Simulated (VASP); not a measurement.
# FeF3 (Pm-3m) in VASP: further runs

The runs below take FeF3 through single point, with PBEsol.

Everything below comes from runs of VASP 6.6.1. Logs are shortened: lines on timing, memory, paths and dates and some standing lists are left out, and cuts for length are marked.

## Step 1: The cell of the first run

The structure is cubic, space group Pm-3m (No. 221). Conventional cell: a = 3.885 Å, b = 3.885 Å, c = 3.885 Å, α = 90.00°, β = 90.00°, γ = 90.00°. Fe (site symmetry m-3m) has 6 F at 1.94 Å within 2.6 Å. Within 2.6 Å of F (site symmetry 4/mmm) lie 2 Fe at 1.94 Å.

## Step 2: Single point, PBEsol, collinear spin, ferromagnetic start (14.66 Å³/atom)

The input, INCAR:

```
SYSTEM = FeF3
ALGO = Normal
EDIFF = 1E-6
ENCUT = 520
GGA = PS
ISIF = 2
ISMEAR = 0
ISPIN = 2
LASPH = .True.
LCHARG = .True.
LELF = .True.
LMAXMIX = 4
LORBIT = 11
LREAL = .False.
LVHAR = .True.
LWAVE = .False.
MAGMOM = 4.24 0 0 0
NBANDS = 26
NELM = 150
PREC = Accurate
SIGMA = 0.05
```

The input, KPOINTS:

```
k-points
0
Gamma
  8 8 8
  0 0 0
```

The input, POSCAR:

```
FeF3
1.0
    3.8850264809      0.0000000000      0.0000000000
    0.0000000000      3.8850264809      0.0000000000
    0.0000000000      0.0000000000      3.8850264809
Fe F
1 3
Direct
    0.0000000000      0.0000000000      0.0000000000
    0.5000000000      0.0000000000      0.0000000000
    0.0000000000      0.0000000000      0.5000000000
    0.0000000000      0.5000000000      0.0000000000
```

Potentials or basis: VASP PAW PBE potentials, release 64 (Fe, F).

Started as:

```
$ cat potpaw_PBE.64/Fe/POTCAR potpaw_PBE.64/F/POTCAR > POTCAR
$ mpirun -np 1 vasp_std > vasp.out
```

OUTCAR:

```text
SYSTEM = FeF3
   EDIFF = 1E-6
   ENCUT = 520
   GGA = PS
   ISIF = 2
   ISMEAR = 0
   ISPIN = 2
   LASPH = .True.
   LORBIT = 11
   LREAL = .False.
   NELM = 150
   PREC = Accurate

 ion  position               nearest neighbor table
   1  0.000  0.000  0.000-   2 1.94   3 1.94   4 1.94   3 1.94   4 1.94   2 1.94
   2  0.500  0.000  0.000-   1 1.94   1 1.94
   3  0.000  0.000  0.500-   1 1.94   1 1.94
   4  0.000  0.500  0.000-   1 1.94   1 1.94

  LATTYP: Found a simple cubic cell.
 ALAT       =     3.8850264809

  Lattice vectors:

 A1 = (   3.8850264809,   0.0000000000,   0.0000000000)
 A2 = (   0.0000000000,   3.8850264809,   0.0000000000)
 A3 = (   0.0000000000,   0.0000000000,   3.8850264809)

Analysis of symmetry for initial positions (statically):
=====================================================================
 Subroutine PRICEL returns:
 Original cell was already a primitive cell.

 Routine SETGRP: Setting up the symmetry group for a
 simple cubic supercell.

 Subroutine GETGRP returns: Found 48 space group operations
 (whereof 48 operations were pure point group operations)
 out of a pool of 48 trial point group operations.

The static configuration has the point symmetry O_h .

Analysis of symmetry for dynamics (positions and initial velocities):
=====================================================================
 Subroutine PRICEL returns:
 Original cell was already a primitive cell.

 Routine SETGRP: Setting up the symmetry group for a
 simple cubic supercell.

 Subroutine GETGRP returns: Found 48 space group operations
 (whereof 48 operations were pure point group operations)
 out of a pool of 48 trial point group operations.

The dynamic configuration has the point symmetry O_h .

Analysis of structural, dynamic, and magnetic symmetry:
=====================================================================
 Subroutine PRICEL returns:
 Original cell was already a primitive cell.

 Routine SETGRP: Setting up the symmetry group for a
 simple cubic supercell.

 Subroutine GETGRP returns: Found 48 space group operations
 (whereof 48 operations were pure point group operations)
 out of a pool of 48 trial point group operations.

The overall configuration has the point symmetry O_h .

 Subroutine INISYM returns: Found 48 space group operations
 (whereof 48 operations are pure point group operations),
 and found     1 'primitive' translations

----------------------------------------------------------------------------------------

                                     Primitive cell

  volume of cell :      58.6384

  direct lattice vectors                    reciprocal lattice vectors
     3.885026481  0.000000000  0.000000000     0.257398503  0.000000000  0.000000000
     0.000000000  3.885026481  0.000000000     0.000000000  0.257398503  0.000000000
     0.000000000  0.000000000  3.885026481     0.000000000  0.000000000  0.257398503

  length of vectors
     3.885026481  3.885026481  3.885026481     0.257398503  0.257398503  0.257398503

  position of ions in fractional coordinates (direct lattice)
     0.000000000  0.000000000  0.000000000
     0.500000000  0.000000000  0.000000000
     0.000000000  0.000000000  0.500000000
     0.000000000  0.500000000  0.000000000

  ion indices of the primitive-cell ions
   primitive index   ion index
                 1           1
                 2           2
                 3           3
                 4           4

----------------------------------------------------------------------------------------

 KPOINTS: k-points

Automatic generation of k-mesh.
 Grid dimensions read from file:
 generate k-points for:    8    8    8

 Generating k-lattice:

  Cartesian coordinates                     Fractional coordinates (reciprocal lattice)
     0.032174813  0.000000000  0.000000000     0.125000000  0.000000000  0.000000000
     0.000000000  0.032174813  0.000000000     0.000000000  0.125000000  0.000000000
     0.000000000  0.000000000  0.032174813     0.000000000  0.000000000  0.125000000

  Length of vectors
     0.032174813  0.032174813  0.032174813

  Shift w.r.t. Gamma in fractional coordinates (k-lattice)
     0.000000000  0.000000000  0.000000000

 Subroutine IBZKPT returns following result:
 ===========================================

 Found     35 irreducible k-points:

 Following reciprocal coordinates:
            Coordinates               Weight
  0.000000  0.000000  0.000000      1.000000
  0.125000  0.000000  0.000000      6.000000
  0.250000  0.000000  0.000000      6.000000
  0.375000  0.000000  0.000000      6.000000
  0.500000  0.000000  0.000000      3.000000
  0.125000  0.125000  0.000000     12.000000
[... 16 lines left out ...]
  0.375000  0.375000  0.125000     24.000000
  0.500000  0.375000  0.125000     24.000000
 [... further k-points ...]
   k-points           NKPTS =     35   k-points in BZ     NKDIM =     35   number of bands    NBANDS=     26
   number of dos      NEDOS =    301   number of ions     NIONS =      4
   total plane-waves  NPLWV =  27000
   dimension x,y,z NGX =    30 NGY =   30 NGZ =   30
   dimension x,y,z NGXF=    60 NGYF=   60 NGZF=   60
   ions per type =               1   3
   NGX,Y,Z   is equivalent  to a cutoff of  12.84, 12.84, 12.84 a.u.
   NGXF,Y,Z  is equivalent  to a cutoff of  25.67, 25.67, 25.67 a.u.
 SYSTEM =  FeF3
   PREC   = accura    normal or accurate (medium, high low for compatibility)
   ISTART =      0    job   : 0-new  1-cont  2-samecut
   ICHARG =      2    charge: 1-file 2-atom 10-const
   ISPIN  =      2    spin polarized calculation?
   LNONCOLLINEAR =      F non collinear calculations
   LSORBIT =      F    spin-orbit coupling
   LASPH  =      T    aspherical Exc in radial PAW
   ENCUT  =  520.0 eV  38.22 Ry    6.18 a.u.   7.22  7.22  7.22*2*pi/ulx,y,z
   NELM   =    150;   NELMIN=  2; NELMDL= -5     # of ELM steps
   EDIFF  = 0.1E-05   stopping-criterion for ELM
   LREAL  =      F    real-space projection
   EDIFFG = 0.1E-04   stopping-criterion for IOM
   NSW    =      0    number of steps for IOM
   IBRION =     -1    ionic relax: 0-MD 1-quasi-New 2-CG
   NFREE  =      0    steps in history (QN), initial steepest desc. (CG)
   ISIF   =      2    stress and relaxation
   ISYM   =      2    0-nonsym 1-usesym 2-fastsym
   POTIM  = 0.5000    time-step for ionic-motion
   TEBEG  =    0.0;   TEEND  =   0.0 temperature during run
   PSTRESS=    0.0 pullay stress
   NELECT =      29.0000    total number of electrons
   NUPDOWN=      -1.0000    fix difference up-down
   EMIN   =  10.00;   EMAX   =-10.00  energy-range for DOS
   EFERMI =   0.00;   METHOD = LEGACY
   ISMEAR =     0;   SIGMA  =   0.05  broadening in eV -4-tet -1-fermi 0-gaus
   EFERMI_NEDOS =   21; number of points for ismear=-14 and -15
   IALGO  =     38    algorithm
   IMIX   =      4    mixing-type and parameters
     AMIX     =   0.40;   BMIX     =  1.00
     AMIX_MAG =   1.60;   BMIX_MAG =  1.00
  volume/ion in A,a.u.               =      14.66        98.93
  Fermi-wavevector in a.u.,A,eV,Ry     =   1.294634  2.446503 22.804398  1.676076
  Thomas-Fermi vector in A             =   2.426204
   LORBIT       =     11    0 simple, 1 ext, 2 COOP (PROOUT), +10 PAW based schemes
   GGA     = PS    functional components
   LHFCALC =     F    Hartree Fock is set to
   AEXX    =    0.0000 exact exchange contribution
   IVDW    =     0    specifies the selected vdW correction
   LEPSILON=     F    determine dielectric tensor
   LRPA    =     F    only Hartree local field effects (RPA)
 spin polarized calculation
 Gauss-broadening in eV      SIGMA  =   0.05
  energy-cutoff  :      520.00
  volume of cell :       58.64
 maximum number of plane-waves:      1600
 NGX is ok and might be reduce to    30
   NGX = 15   NGY = 15   NGZ = 15

 number of electron      29.0000007 magnetization       4.8920504

 Free energy of the ion-electron system (eV)
  ---------------------------------------------------
  ext. energy  EPLUGINS =         0.00000000
  ---------------------------------------------------
  free energy    TOTEN  =       -22.97300033 eV

  energy without entropy =      -22.97191999  energy(sigma->0) =      -22.97246016

 E-fermi :  -1.2946     XC(G=0):  -8.6347

 val. band max:       -1.3122934414   @ k =   0.5000   0.3750   0.3750
 cond. band min:      -1.2436913983   @ k =   0.1250   0.1250   0.0000
 fundamental gap:      0.0686020430
 Fermi energy:        -1.2946336975

 spin component 1

 k-point     1 :       0.0000    0.0000    0.0000
  band No.  band energies     occupation
      1     -24.3575      1.00000
      2     -23.6368      1.00000
      3     -23.6368      1.00000
      4      -6.9504      1.00000
      5      -6.9504      1.00000
      6      -6.9504      1.00000
[... 18 lines left out ...]
     25      16.5513      0.00000
     26      16.5513      0.00000

 k-point     2 :       0.1250    0.0000    0.0000
  band No.  band energies     occupation
      1     -24.3259      1.00000
      2     -23.6431      1.00000
      3     -23.6361      1.00000
      4      -7.3558      1.00000
      5      -6.9336      1.00000
      6      -6.9336      1.00000
[... 18 lines left out ...]
     25      16.1509      0.00000
     26      16.1509      0.00000

 k-point     3 :       0.2500    0.0000    0.0000
  band No.  band energies     occupation
      1     -24.2467      1.00000
      2     -23.6616      1.00000
      3     -23.6339      1.00000
      4      -8.0787      1.00000
      5      -6.8814      1.00000
      6      -6.8814      1.00000
[... 572 lines left out ...]
 k-point    23 :       0.3750    0.3750    0.1250
  band No.  band energies     occupation
      1     -23.9333      1.00000
      2     -23.6822      1.00000
      3     -23.6681      1.00000
      4      -8.6325      1.00000
      5      -8.6083      1.00000
      6      -7.2154      1.00000
[... 18 lines left out ...]
     25      15.0144      0.00000
     26      17.7285      0.00000

 k-point    24 :       0.5000    0.3750    0.1250
  band No.  band energies     occupation
      1     -23.8904      1.00000
      2     -23.6914      1.00000
      3     -23.6724      1.00000
      4      -8.8430      1.00000
      5      -8.6146      1.00000
      6      -7.3053      1.00000
[... 18 lines left out ...]
     25      15.1029      0.00000
     26      17.8900      0.00000

 [... further k-points ...]

 spin component 2

 k-point     1 :       0.0000    0.0000    0.0000
  band No.  band energies     occupation
      1     -23.9483      1.00000
      2     -23.2073      1.00000
      3     -23.2073      1.00000
      4      -6.4690      1.00000
      5      -6.4690      1.00000
      6      -6.4690      1.00000
[... 18 lines left out ...]
     25      17.2189      0.00000
     26      17.2189      0.00000

 k-point     2 :       0.1250    0.0000    0.0000
  band No.  band energies     occupation
      1     -23.9167      1.00000
      2     -23.2160      1.00000
      3     -23.2066      1.00000
      4      -6.6161      1.00000
      5      -6.4394      1.00000
      6      -6.4394      1.00000
[... 18 lines left out ...]
     25      16.7893      0.00000
     26      16.7893      0.00000

 k-point     3 :       0.2500    0.0000    0.0000
  band No.  band energies     occupation
      1     -23.8366      1.00000
      2     -23.2412      1.00000
      3     -23.2042      1.00000
      4      -6.9746      1.00000
      5      -6.3585      1.00000
      6      -6.3585      1.00000
[... 572 lines left out ...]
 k-point    23 :       0.3750    0.3750    0.1250
  band No.  band energies     occupation
      1     -23.5200      1.00000
      2     -23.2721      1.00000
      3     -23.2525      1.00000
      4      -7.6935      1.00000
      5      -6.9603      1.00000
      6      -6.2631      1.00000
[... 18 lines left out ...]
     25      15.5487      0.00000
     26      18.0919      0.00000

 k-point    24 :       0.5000    0.3750    0.1250
  band No.  band energies     occupation
      1     -23.4742      1.00000
      2     -23.2847      1.00000
      3     -23.2587      1.00000
      4      -7.8129      1.00000
      5      -7.0033      1.00000
      6      -6.2258      1.00000
[... 18 lines left out ...]
     25      15.5835      0.00000
     26      18.2482      0.00000

 [... further k-points ...]

------------------------ aborting loop because EDIFF is reached ----------------------------------------

  FORCE on cell =-STRESS in cart. coord.  units (eV):
  Direction    XX          YY          ZZ          XY          YZ          ZX
  --------------------------------------------------------------------------------------
  -------------------------------------------------------------------------------------
  Total       -0.7046129     -0.7046129     -0.7046129     -0.0000000     -0.0000000      0.0000000
  in kB      -19.2521503    -19.2521503    -19.2521503     -0.0000000     -0.0000000      0.0000000
  external PRESSURE =     -19.2521503 kB  Pullay stress =       0.0000000 kB

 VOLUME and BASIS-vectors are now :
 -----------------------------------------------------------------------------
  energy-cutoff  :      520.00
  volume of cell :       58.64
      direct lattice vectors                 reciprocal lattice vectors
     3.885026481  0.000000000  0.000000000     0.257398503  0.000000000  0.000000000
     0.000000000  3.885026481  0.000000000     0.000000000  0.257398503  0.000000000
     0.000000000  0.000000000  3.885026481     0.000000000  0.000000000  0.257398503

 POSITION                                       TOTAL-FORCE (eV/Angst)
 -----------------------------------------------------------------------------------
      0.00000      0.00000      0.00000         0.000000      0.000000      0.000000
      1.94251      0.00000      0.00000         0.000000      0.000000      0.000000
      0.00000      0.00000      1.94251         0.000000      0.000000      0.000000
      0.00000      1.94251      0.00000         0.000000      0.000000      0.000000
 -----------------------------------------------------------------------------------
    total drift:                                0.000000      0.000000      0.000000

  FREE ENERGIE OF THE ION-ELECTRON SYSTEM (eV)
  ---------------------------------------------------
  free  energy   TOTEN  =       -22.9730003304 eV

  energy  without entropy=      -22.9719199876  energy(sigma->0) =      -22.97246016

 total charge

# of ion       s       p       d       tot
------------------------------------------
    1        0.329   0.498   5.770   6.597
    2        1.734   4.340   0.000   6.074
    3        1.734   4.340   0.000   6.074
    4        1.734   4.340   0.000   6.074
--------------------------------------------------
tot          5.532  13.517   5.770  24.819

 magnetization (x)

# of ion       s       p       d       tot
------------------------------------------
    1        0.022   0.031   4.108   4.161
    2        0.009   0.193   0.000   0.202
    3        0.009   0.193   0.000   0.202
    4        0.009   0.193   0.000   0.202
--------------------------------------------------
tot          0.049   0.610   4.108   4.767
```

It took 2.3 min on 1 thread of AMD EPYC 7R43 (Zen 3), shared host; peak memory 0.19 GiB.

What came out:

```yaml
Free_energy: -22.9730 eV
Pressure: -1.9 GPa
Net_moment: 4.89 μB per cell
Site_moments: Fe +4.16; F +0.20 μB
Valence_electrons_inside_the_program's_atomic_spheres: Fe 6.60; F 6.07
```

Levels at points of the mesh, in eV from the Fermi level:
Spin up:
```tsv
k point	band 14	band 15	band 16	band 17	band 18	band 19	band 20	band 21
(0.00, 0.00, 0.00)	-3.11	-3.10	-3.10	-3.10	4.95	10.46	14.61	14.61
(0.50, 0.00, 0.00)	-3.09	-2.35	-2.35	-1.51	7.98	8.55	13.47	15.09
(0.50, 0.50, 0.00)	-2.42	-2.35	-2.35	0.14	10.30	10.52	10.52	10.57
(0.50, 0.50, 0.50)	-2.40	-2.40	0.14	0.14	10.24	11.30	11.30	11.30
```
Spin down:
```tsv
k point	band 9	band 10	band 11	band 12	band 13	band 14	band 15	band 16
(0.00, 0.00, 0.00)	-2.74	-2.71	-2.71	-2.71	-0.09	-0.09	-0.09	0.67
(0.50, 0.00, 0.00)	-3.58	-2.88	-2.71	-2.71	-0.07	0.68	0.75	0.75
(0.50, 0.50, 0.00)	-3.55	-3.23	-3.23	-2.09	0.75	0.75	1.12	1.25
(0.50, 0.50, 0.50)	-4.80	-2.09	-2.09	-2.09	1.12	1.12	1.12	3.37
```

Caveat: the PAW data sets were made with another functional, which shifts forces and pressure a little; a cell with one magnetic atom can't hold antiferromagnetic order, which such compounds often take; semilocal functionals often make such compounds metallic where correlation or magnetic order opens a gap, which also shifts bond lengths.

## Step 3: Single point, PBEsol, collinear spin, ferromagnetic start (14.95 Å³/atom)

This run uses another cell than the first one, of 14.95 Å³/atom.

The input, INCAR:

```
PREC = Accurate
ENCUT = 520
EDIFF = 1E-6
ISMEAR = 0
SIGMA = 0.05
LREAL = F
LASPH = T
NELM = 150
ALGO = Normal
ISIF = 2
LWAVE = F
LCHARG = F
ISPIN = 2
MAGMOM = 4.28 0 0 0
LORBIT = 11
LMAXMIX = 4
GGA = PS
NBANDS = 26
```

The input, KPOINTS:

```
regular mesh
0
Gamma
  8 8 8
```

The input, POSCAR:

```
FeF3
1.0
    3.9102546325      0.0000000000      0.0000000000
    0.0000000000      3.9102546325      0.0000000000
    0.0000000000      0.0000000000      3.9102546325
Fe F
1 3
Direct
    0.0000000000      0.0000000000      0.0000000000
    0.5000000000      0.0000000000      0.0000000000
    0.0000000000      0.0000000000      0.5000000000
    0.0000000000      0.5000000000      0.0000000000
```

Potentials or basis: VASP PAW PBE potentials, release 64 (Fe, F).

Started as:

```
$ cat potpaw_PBE.64/Fe/POTCAR potpaw_PBE.64/F/POTCAR > POTCAR
$ mpirun -np 1 vasp_std > vasp.out
```

Wall time 2.1 min (1 thread of AMD EPYC 7R43 (Zen 3), shared host); peak memory 0.2 GiB.

Results (log left out):

- Free energy: -22.9555 eV
- Pressure: -3.7 GPa
- Net moment: 4.91 μB per cell
- Site moments: Fe +4.17; F +0.20 μB
- Valence electrons inside the program's atomic spheres: Fe 6.55; F 6.07

Levels at points of the mesh, in eV from the Fermi level:
Spin up:
```csv
k point,band 15,band 16,band 17,band 18,band 19,band 20
"(0.00, 0.00, 0.00)",-2.99,-2.99,-2.99,4.92,10.39,14.62
"(0.50, 0.00, 0.00)",-2.31,-2.31,-1.56,7.88,8.57,13.41
"(0.50, 0.50, 0.00)",-2.30,-2.30,0.08,10.34,10.39,10.48
"(0.50, 0.50, 0.50)",-2.38,0.08,0.08,10.33,11.22,11.22
```
Spin down:
```tsv
k point	band 9	band 10	band 11	band 12	band 13	band 14	band 15	band 16
(0.00, 0.00, 0.00)	-2.62	-2.60	-2.60	-2.60	-0.06	-0.06	-0.06	0.66
(0.50, 0.00, 0.00)	-3.44	-2.75	-2.60	-2.60	-0.05	0.66	0.75	0.75
(0.50, 0.50, 0.00)	-3.42	-3.10	-3.10	-1.99	0.75	0.75	1.11	1.22
(0.50, 0.50, 0.50)	-4.62	-1.99	-1.99	-1.99	1.11	1.11	1.11	3.30
```

Caveat: the cell stands under tension; the PAW data sets were made with another functional, which shifts forces and pressure a little; a cell with one magnetic atom can't hold antiferromagnetic order, which such compounds often take; semilocal functionals often make such compounds metallic where correlation or magnetic order opens a gap, which also shifts bond lengths.

(Continued in part 2 of 2.)
